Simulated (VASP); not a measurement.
Level of theory: PBE GGA, VASP's PBE PAW potentials (set 64) (plane waves; VASP 6.6.1).

VASP input:

### POSCAR
```
GaP
1.0
  0.0000000000   2.7608590000   2.7608590000
  2.7608590000   0.0000000000   2.7608590000
  2.7608590000   2.7608590000   0.0000000000
Ga P
1 1
Direct
  0.0000000000   0.0000000000   0.0000000000
  0.2500000000   0.2500000000   0.2500000000
```

**INCAR**
```
! general
SYSTEM   =  GaP
PREC     =  Normal
ENCUT    =  500
LREAL    =  .FALSE.
LASPH    =  .TRUE.
NBANDS   =  1090

! electronic loop
EDIFF    =  1E-8
NELM     =  1
ALGO     =  Exact

! smearing
ISMEAR   =  0
SIGMA    =  0.01

! functional
GGA      =  PE

! output
LWAVE    =  .TRUE.
LCHARG   =  .FALSE.

! other
LOPTICS  =  .TRUE.
```

### KPOINTS
```
Regular mesh
0
gamma
4 4 4
```

POTCAR, in this order: Ga_d_GW P_GW (PBE.64 set). Program: vasp_std. Read from the step before: WAVECAR.

Output

OSZICAR:
```
       N       E                     dE             d eps       ncg     rms          rms(c)
DIA:   1    -0.897291040377E+01   -0.89729E+01    0.00000E+00     0   0.000E+00
   1 F= -.89729104E+01 E0= -.89729104E+01  d E =-.163672E-88
 imaginary and real dielectric function
```

OUTCAR:
```


 plasma frequency squared (from intraband transitions) (eV^2)
  --------------------------------------------------------------------------------------
       0.000      -0.000      -0.000
      -0.000       0.000       0.000
      -0.000       0.000       0.000

 plasma frequency squared (from interband transitions, int dw w eps(2)(w)) (eV^2)
  --------------------------------------------------------------------------------------
     522.714       0.000      -0.000      -0.000       0.000      -0.000
      -0.000       0.000     522.714       0.000      -0.000      -0.000
       0.000       0.000      -0.000       0.000     522.714       0.000
```
(Selected blocks of OUTCAR.)

File OUTCAR:
```
 val. band max:        4.0264073218   @ k =   0.0000   0.0000   0.0000

 cond. band min:       5.5207619725   @ k =   0.0000   0.0000   0.0000



 k-point     1 :       0.0000    0.0000    0.0000
  band No.  band energies     occupation
      1     -10.5087      2.00000
      2     -10.5087      2.00000
      3     -10.5087      2.00000
      4     -10.4218      2.00000
      5     -10.4218      2.00000
      6      -8.1866      2.00000
      7       4.0264      2.00000
      8       4.0264      2.00000
      9       4.0264      2.00000
     10       5.5208      0.00000
     11       7.8912      0.00000
     12       7.8912      0.00000
     13       7.8912      0.00000
     14      12.6650      0.00000
     15      13.6799      0.00000
     16      13.6799      0.00000
     17      16.3262      0.00000
     18      16.3262      0.00000
     19      16.3262      0.00000
     20      19.6515      0.00000
     21      27.7488      0.00000
     22      27.7488      0.00000
     23      27.7488      0.00000
     24      30.5073      0.00000
     25      30.5073      0.00000
     26      30.5073      0.00000
     27      30.6274      0.00000
     28      30.6274      0.00000
     29      33.0194      0.00000
     30      33.0194      0.00000
     31      33.0194      0.00000
     32      41.1617      0.00000
     33      42.2078      0.00000
     34      42.2078      0.00000
     35      42.9887      0.00000
     36      42.9887      0.00000
     37      42.9887      0.00000
     38      45.6477      0.00000
     39      45.6477      0.00000
     40      45.6477      0.00000
     41      46.7605      0.00000
     42      47.7580      0.00000
     43      47.7580      0.00000
     44      47.7580      0.00000
     45      48.2650      0.00000
     46      48.2650      0.00000
     47      48.2650      0.00000
     48      48.7579      0.00000
     49      48.7579      0.00000
     50      48.7579      0.00000
     51      49.8287      0.00000
     52      49.8287      0.00000
...
```

This step diagonalises the Hamiltonian once, starting from the orbitals of the step before, to get the many empty bands. It runs no self-consistency cycle of its own.

The compound is GaP in the zinc blende structure. This cell is one point of a volume scan, at 1.04 of the reference volume. The k-mesh is coarse (spacing up to 0.49 per Å, 2π included), so the numbers may not be converged in it.
